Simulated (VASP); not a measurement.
OSZICAR of a VASP run on Ge43H16Si:

File OSZICAR:
```
       N       E                     dE             d eps       ncg     rms          rms(c)
DAV:   1    -0.247320674766E+03   -0.24732E+03   -0.42113E-07   892   0.199E-03    0.470E-04
DAV:   2    -0.247320674738E+03    0.27785E-07   -0.94381E-08   756   0.120E-03    0.286E-04
DAV:   3    -0.247320674731E+03    0.78671E-08   -0.38150E-08   740   0.615E-04    0.177E-04
DAV:   4    -0.247320674732E+03   -0.11260E-08   -0.25303E-08   740   0.387E-04
   1 F= -.24732067E+03 E0= -.24732067E+03  d E =-.171269E-11
```

### Question
Which electronic solver shows in the log?

### Answer
It is blocked Davidson (ALGO = Normal, or the opening steps of other solvers). The INCAR had ALGO = Normal.

### Question
Can the final energy be trusted as converged?

### Answer
Self-consistency was reached. It stopped with EDIFF = 1E-6, NELM = 100 (PBE GGA, plane waves, VASP's PBE PAW potentials (set 64)).

The cell is a thin slab with vacuum, built from Ge (diamond).
